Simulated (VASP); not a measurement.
Computed with PBE GGA, VASP's PBE PAW potentials (set 64) (plane waves; VASP 6.6.1).

VASP ran on this input.

File POSCAR:
```
Zn36O37
1
    4.9323206973    -8.5430314063     0.0000000000
    4.9323206973     8.5430314063     0.0000000000
    0.0000000000     0.0000000000    10.5847754337
Zn O
36 37
Direct
  0.2209758616   0.1103893337   0.2461139088
  0.1118038052   0.2217374699   0.9935092174
  0.2273680496   0.1154358374   0.7462997044
  0.1154303400   0.2275942660   0.5027222938
  0.2210173444   0.4452909850   0.2401335214
  0.1135881490   0.5543939070   0.9933788322
  0.2325966038   0.4354990382   0.7390601147
  0.1100256503   0.5562621292   0.4984014573
  0.2197308884   0.7759841617   0.2509706962
  0.1126276362   0.8885616627   0.9973559101
  0.2240959474   0.7748234885   0.7479069434
  0.1098899590   0.8887662772   0.5002586535
  0.5532491540   0.1133679218   0.2563653718
  0.4453715252   0.2225665351   0.9982566939
  0.5605396895   0.1074498658   0.7583372993
  0.4343587067   0.2297046182   0.5091843189
  0.5556132535   0.4452924848   0.2477687485
  0.4456567831   0.5556755734   0.9947127255
  0.5551962304   0.4426938477   0.7477363915
  0.4363289454   0.5486228374   0.5044860853
  0.5528767513   0.7742727752   0.2541437390
  0.4433761777   0.8887557410   0.0073969582
  0.5646173946   0.7926614905   0.7592653817
  0.4439297816   0.8908181485   0.5012437278
  0.8923632035   0.1136792996   0.2532344120
  0.7789274120   0.2245886941   0.0074488094
  0.8729256716   0.1023744765   0.7593098301
  0.7750822468   0.2225109303   0.5011401595
  0.8908370218   0.4471254567   0.2512312910
  0.7794887080   0.5556265792   0.9984217459
  0.8938722580   0.4444996187   0.7483092546
  0.7766116038   0.5558026877   0.5008915410
  0.8898577203   0.7769399418   0.2518383268
  0.7796614356   0.8875872535   0.0080047626
  0.8914711119   0.7781707828   0.7495063178
  0.7764969231   0.8888457873   0.5011724489
  0.2144047906   0.1018960354   0.4317657783
  0.1097093511   0.2211387007   0.1834407365
  0.2238055089   0.1102922645   0.9385238125
  0.0852565661   0.1985698170   0.7039396485
  0.2135575385   0.4521226718   0.4227883122
  0.1090167450   0.5576425717   0.1819163467
  0.2244699661   0.4433592813   0.9327341050
  0.1168087532   0.5516671073   0.6883937294
  0.2219615024   0.7792370162   0.4399513611
  0.1097111815   0.8866827892   0.1864006801
  0.2251038742   0.7783677753   0.9378147880
  0.1139682847   0.8875802906   0.6899593562
  0.5514069231   0.1145709117   0.4450338366
  0.4443791331   0.2225251713   0.1878736900
  0.5581088201   0.1096399162   0.9474405697
  0.4549904408   0.2157172346   0.7025684719
  0.5624691394   0.4505446121   0.4337717608
  0.4454794021   0.5568426309   0.1844438633
  0.5579228814   0.4445199075   0.9395457070
  0.4690694007   0.5808994967   0.7026261452
  0.5517454993   0.7735642111   0.4437375761
  0.4443005549   0.8895705414   0.1960392459
  0.5586793276   0.7827415223   0.9475195001
  0.4466301460   0.8899164542   0.6909184906
  0.8916826536   0.1138460305   0.4431077443
  0.7771741122   0.2225678009   0.1960360202
  0.8844692207   0.1087487664   0.9473475325
  0.7781910130   0.2220426086   0.6908157072
  0.8868490925   0.4444712203   0.4401634828
  0.7792271089   0.5565936588   0.1875070773
  0.8893720559   0.4429234950   0.9382089195
  0.7822144241   0.5555415209   0.6903551753
  0.8875362681   0.7779417291   0.4407343585
  0.7774779226   0.8890004887   0.1965419630
  0.8892659888   0.7786607433   0.9395656649
  0.7796999130   0.8882121661   0.6905267177
  0.3172535514   0.3430199363   0.5938645310
```

INCAR:
```
ALGO  =  Fast
EDIFF  =  1E-6
ENCUT  =  400
GGA  =  PE
ISMEAR  =  0
ISPIN  =  2
ISYM  =  0
LASPH  =  T
LCHARG  =  F
LHYPERFINE  =  T
LMAXMIX  =  4
LORBIT  =  11
LREAL  =  Auto
LWAVE  =  T
MAGMOM  =  73*0.0137
NELECT  =  655.0
NELM  =  100
NELMIN  =  4
NUPDOWN  =  1
PREC  =  Normal
SIGMA  =  0.05
SYSTEM  =  Zn36O37
```

**KPOINTS**
```
Automatic mesh
0
Gamma
1 1 1
0 0 0
```

POTCAR, in this order: Zn O (PBE.64 set). Program: vasp_gam. Read from the step before: WAVECAR.

Output of the run:

### OSZICAR
```
       N       E                     dE             d eps       ncg     rms          rms(c)
DAV:   1    -0.320726542529E+03   -0.32073E+03   -0.44381E-05  2504   0.580E-02    0.159E-02
RMM:   2    -0.320726538347E+03    0.41818E-05   -0.19721E-05  1806   0.952E-03    0.108E-02
RMM:   3    -0.320726538535E+03   -0.18705E-06   -0.31371E-06  1276   0.402E-03    0.427E-03
RMM:   4    -0.320726538404E+03    0.13081E-06   -0.11613E-06  1129   0.187E-03
   1 F= -.32072654E+03 E0= -.32072654E+03  d E =-.720211E-09  mag=     1.0000
```

File OUTCAR:
```
------------------------ aborting loop because EDIFF is reached ----------------------------------------
  FORCE on cell =-STRESS in cart. coord.  units (eV):
  Direction    XX          YY          ZZ          XY          YZ          ZX
  --------------------------------------------------------------------------------------
  Total       -9.2392590     -9.4846230    -13.5055958     -0.0214156     -1.5303429      0.2539276
  in kB      -16.5948285    -17.0355321    -24.2576864     -0.0384651     -2.7486812      0.4560847
  external PRESSURE =     -19.2960157 kB  Pullay stress =       0.0000000 kB
  volume of cell :      892.02
      direct lattice vectors                 reciprocal lattice vectors
     4.932320697 -8.543031406  0.000000000     0.101372159 -0.058527234  0.000000000
     4.932320697  8.543031406  0.000000000     0.101372159  0.058527234  0.000000000
     0.000000000  0.000000000 10.584775434     0.000000000  0.000000000  0.094475316
 POSITION                                       TOTAL-FORCE (eV/Angst)
 -----------------------------------------------------------------------------------
      1.63440     -0.94474      2.60506         0.002164     -0.001508      0.014497
      1.64513      0.93917     10.51607         0.005673     -0.007413      0.001664
      1.69082     -0.95624      7.89941        -0.002769      0.005011      0.003693
      1.69191      0.95822      5.32120         0.006303      0.011397      0.003127
      3.28645      1.91598      2.54176        -0.000552      0.000516     -0.000129
      3.29470      3.76582     10.51469         0.000138      0.000526     -0.003337
      3.29526      1.73340      7.82279        -0.000718     -0.007852      0.002536
      3.28635      3.81221      5.27547         0.005365      0.010767      0.008667
      4.91119      4.75209      2.65647        -0.000398      0.000353     -0.000384
      4.93819      6.62883     10.55679        -0.000388     -0.000874      0.008048
      4.92699      4.70488      7.91643        -0.004351      0.001440      0.005030
      4.92569      6.65396      5.29513         0.000949     -0.003323      0.007551
      3.28797     -3.75792      2.71357         0.001332     -0.003933     -0.006316
      3.29448     -1.90343     10.56632        -0.004308      0.009365     -0.000018
      3.29474     -3.87076      8.02683        -0.001989     -0.002842     -0.015469
      3.27537     -1.74837      5.38960         0.006664      0.016764     -0.000286
      4.93679     -0.94247      2.62258         0.003483     -0.003408      0.004198
      4.93889      0.93989     10.52881        -0.008809     -0.010916     -0.002292
      4.92191     -0.96111      7.91462        -0.004660     -0.000628     -0.002931
      4.85810      0.95933      5.33987        -0.006285      0.000750      0.002396
      6.54593      1.89139      2.69005         0.005358     -0.000467     -0.006144
      6.57050      3.80489      0.07830        -0.005045      0.002859      0.004516
      6.69453      1.94819      8.03665        -0.000355      0.002271     -0.013705
      6.58340      3.81778      5.30555         0.007465      0.003779     -0.010822
      4.96212     -6.65232      2.68043        -0.006584      0.002190     -0.000540
      4.94966     -4.73573      0.07884         0.002267      0.003534      0.010111
      4.81049     -6.58284      8.03712         0.001706      0.003521     -0.009394
      4.92045     -4.72063      5.30446        -0.003043      0.001917     -0.008710
      6.59926     -3.79064      2.65923        -0.000375     -0.001295     -0.003515
      6.58522     -1.91246     10.56807         0.000931     -0.007596      0.006018
      6.60128     -3.83900      7.92069         0.002009     -0.003548      0.003121
      6.57189     -1.88638      5.30182         0.007718     -0.001641      0.007847
      8.22118     -0.96466      2.66565         0.002973     -0.001726     -0.004752
      8.22341      0.92201      0.08473        -0.000443     -0.000690      0.012569
      8.23521     -0.96793      7.93336        -0.000298      0.006141     -0.001730
      8.21400      0.95980      5.30480         0.004674      0.000574     -0.004273
      1.56010     -0.96117      4.57014         0.007306     -0.002483      0.005477
      1.63185      0.95194      1.94168         0.006934     -0.006109      0.005086
      1.64788     -0.96975      9.93406        -0.003733     -0.003390      0.005640
      1.39992      0.96804      7.45104         0.002586     -0.002798      0.003686
      3.28335      2.03807      4.47512         0.000397     -0.007544      0.002429
      3.28818      3.83262      1.92554         0.000589     -0.004311      0.002121
      3.29395      1.86998      9.87278         0.003340     -0.003486      0.007081
      3.29714      3.71501      7.28649        -0.006551      0.006866     -0.001967
      4.93823      4.76082      4.65679        -0.002634     -0.004284     -0.003889
      4.91453      6.63769      1.97301         0.006965      0.001751      0.003783
      4.94944      4.72655      9.92656        -0.002390      0.000606      0.002499
      4.93996      6.60899      7.30306        -0.009232      0.001228     -0.000161
      3.28482     -3.73190      4.71058         0.000703      0.001731     -0.004542
      3.28939     -1.89531      1.98860         0.001231      0.011872      0.000689
      3.29355     -3.83128     10.02845        -0.003525      0.001535     -0.002560
      3.30815     -2.04412      7.43653        -0.008817      0.002774      0.014037
      4.99651     -0.95617      4.59138        -0.003404     -0.004786     -0.004622
      4.94377      0.95138      1.95230        -0.006450     -0.007336     -0.001488
      4.94437     -0.96881      9.94488         0.000482      0.001161     -0.000468
      5.17878      0.95537      7.43714         0.001993      0.012690      0.013770
      6.53685      1.89500      4.69686        -0.002804     -0.000921     -0.012938
      6.57908      3.80396      2.07503         0.001884     -0.005766     -0.001894
      6.61632      1.91417     10.02928        -0.003448     -0.003850     -0.008190
      6.59228      3.78701      7.31322        -0.001232     -0.003660     -0.008633
      4.95959     -6.64508      4.69020         0.005218     -0.001860     -0.002729
      4.93105     -4.73802      2.07500        -0.000129     -0.001170      0.002231
      4.89887     -6.62700     10.02746        -0.004024     -0.000633     -0.008713
      4.93347     -4.75119      7.31213        -0.002455     -0.004926     -0.011859
      6.56650     -3.77925      4.65903         0.004414      0.002280     -0.002414
      6.58870     -1.90196      1.98472        -0.001402     -0.000079      0.001698
      6.57131     -3.81402      9.93073         0.001712      0.000182     -0.000184
      6.59824     -1.93647      7.30725        -0.006775      0.001812      0.004353
      8.21467     -0.93627      4.66507         0.000579     -0.004588     -0.002507
      8.21961      0.95274      2.08035        -0.001765      0.001844      0.001857
      8.22675     -0.94490      9.94509        -0.004369     -0.002718      0.001389
      8.22668      0.92702      7.30907        -0.007461      0.005657     -0.010998
      3.25668      0.22012      6.28592         0.020469     -0.001303      0.002092
 -----------------------------------------------------------------------------------
    total drift:                                0.003904      0.036034      0.011361
  FREE ENERGIE OF THE ION-ELECTRON SYSTEM (eV)
  ---------------------------------------------------
  free  energy   TOTEN  =      -320.7265384037 eV

  energy  without entropy=     -320.7265384030  energy(sigma->0) =     -320.72653840

 total charge

# of ion       s       p       d       tot
------------------------------------------
    1        0.447   0.464   9.895  10.806
    2        0.443   0.460   9.895  10.798
    3        0.433   0.443   9.890  10.767
    4        0.437   0.441   9.863  10.741
    5        0.453   0.477   9.898  10.828
    6        0.445   0.462   9.895  10.803
    7        0.416   0.418   9.890  10.724
    8        0.455   0.478   9.898  10.831
    9        0.444   0.459   9.893  10.796
   10        0.445   0.462   9.895  10.802
   11        0.443   0.458   9.894  10.795
...
```
(Selected blocks of OUTCAR.)

### OUTCAR
```
 val. band max:        1.2836652850   @ k =   0.0000   0.0000   0.0000

 cond. band min:       1.7017994518   @ k =   0.0000   0.0000   0.0000


 Fermi energy:         1.4169469759

 spin component 1

 k-point     1 :       0.0000    0.0000    0.0000
  band No.  band energies     occupation
      1     -16.9628      1.00000
      2     -16.7075      1.00000
      3     -16.5340      1.00000
      4     -16.4979      1.00000
      5     -16.4665      1.00000
      6     -16.4622      1.00000
      7     -16.4386      1.00000
      8     -16.3857      1.00000
      9     -16.3607      1.00000
     10     -16.2981      1.00000
     11     -16.2860      1.00000
     12     -16.2685      1.00000
     13     -16.2629      1.00000
     14     -16.2592      1.00000
     15     -16.2429      1.00000
     16     -16.2279      1.00000
     17     -16.1908      1.00000
     18     -16.1787      1.00000
     19     -16.1635      1.00000
     20     -16.1626      1.00000
     21     -16.1492      1.00000
     22     -16.1254      1.00000
     23     -16.1040      1.00000
     24     -16.0880      1.00000
     25     -16.0867      1.00000
     26     -16.0697      1.00000
     27     -16.0576      1.00000
     28     -16.0467      1.00000
     29     -16.0278      1.00000
     30     -16.0131      1.00000
     31     -15.9807      1.00000
     32     -15.9508      1.00000
     33     -15.8947      1.00000
     34     -15.8705      1.00000
     35     -15.8561      1.00000
     36     -15.7484      1.00000
     37     -15.3033      1.00000
     38      -5.3082      1.00000
     39      -5.1256      1.00000
     40      -5.0612      1.00000
     41      -4.9939      1.00000
     42      -4.9863      1.00000
     43      -4.9798      1.00000
     44      -4.9645      1.00000
     45      -4.9618      1.00000
     46      -4.9495      1.00000
     47      -4.9385      1.00000
     48      -4.9102      1.00000
     49      -4.9062      1.00000
...
```

At this cut-off the stress carries a Pulay error, which pulls relaxed volumes low. The cell is charged, with a uniform compensating background.  The supercell is sampled at Γ alone, which is coarse: total energies, pressure and levels can be off, energies of defects by several tenths of an eV.

The cell is a supercell with a defect, built from ZnO (wurtzite): O_i, charge -1.
